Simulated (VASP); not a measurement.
The system is CdF3.

```
Cd F
1.0
     3.69220    0.00000    0.00000
     0.00000    3.69220    0.00000
     0.00000    0.00000    4.52315
Cd F
1 3
Direct
  0.00000 0.00000 0.47051
  0.00000 0.50000 0.96846
  0.50000 0.00000 0.96846
  0.00000 0.00000 0.10102
```

The cell was built by a generator and needn't be a form met in nature.

| Quantity | Value |
| --- | --- |
| Program | VASP 6.6.1 |
| Task | relaxation of cell and atoms |
| Functional | LDA |
| Potentials or basis | VASP PAW LDA potentials, release 64 (Cd, F) |
| Cutoff | 600 eV |
| k mesh | 7 × 7 × 6 |
| Occupations | gaussian, width 0.05 eV |
| Spin | no spin polarisation |

At the start: pressure 22.0 GPa; volume 15.42 Å³/atom.

Problem. How do energy, volume and symmetry change on relaxing?

Solution. Over 46 steps the energy falls by 1697.1 meV/atom and the volume is 17.45 Å³/atom (+13.2 %); space group Pm-3m (No. 221, to 0.05 Å).

Step by step:
```csv
step,energy change (eV),largest force (eV/Å),pressure (GPa),volume (Å³)
1,0.0000,14.4407,21.95,61.66
3,-1.5170,1.6387,-0.92,78.82
5,-1.6389,0.9211,-2.88,75.03
7,-1.8462,2.2513,1.92,64.86
9,-1.8702,1.8148,0.75,65.46
11,-3.2480,1.8151,-1.86,67.14
13,-3.3526,2.9966,-0.51,67.35
15,-3.9900,2.1698,2.40,67.46
17,-4.0502,4.6607,0.89,71.93
19,-4.2875,2.3034,-1.58,72.42
21,-4.6490,1.3137,-12.17,92.46
23,-4.8726,1.2423,-10.00,85.06
25,-5.8475,0.8275,-10.32,88.02
27,-5.9373,0.3657,-10.02,88.95
29,-6.6351,0.6234,-1.75,72.68
31,-6.6449,0.6693,0.02,70.94
33,-6.7748,0.0986,2.09,68.24
35,-6.7879,0.0369,-0.08,69.92
37,-6.7879,0.0421,0.01,69.77
39,-6.7880,0.0276,0.01,69.83
41,-6.7882,0.1205,0.09,69.76
43,-6.7884,0.0718,0.05,69.79
45,-6.7886,0.0322,0.01,69.83
46,-6.7886,0.0028,0.02,69.82
```

Final structure:
```cif
data_structure
_symmetry_space_group_name_H-M 'P 1'
_symmetry_Int_Tables_number 1
_cell_length_a 4.1178
_cell_length_b 4.1178
_cell_length_c 4.1175
_cell_angle_alpha 90.000
_cell_angle_beta 90.000
_cell_angle_gamma 90.000
_cell_volume 69.82
loop_
_atom_site_label
_atom_site_type_symbol
_atom_site_fract_x
_atom_site_fract_y
_atom_site_fract_z
_atom_site_occupancy
Cd1 Cd 0.00000 0.00000 0.75204 1
F1 F 0.00000 0.50000 0.75221 1
F2 F 0.50000 0.00000 0.75221 1
F3 F 0.00000 0.00000 0.25198 1
```

Caveat: an odd number of electrons without spin polarisation forces a metal; a magnetic or distorted state may lie lower.

The LDA cell relaxation behind this (4 atoms in its input) took 16 min of wall time on one MPI rank of Intel Xeon Platinum 8488C (Sapphire Rapids). The command was `mpirun -np 1 vasp_std > vasp.out`. The host was shared with other jobs, which can slow a run.
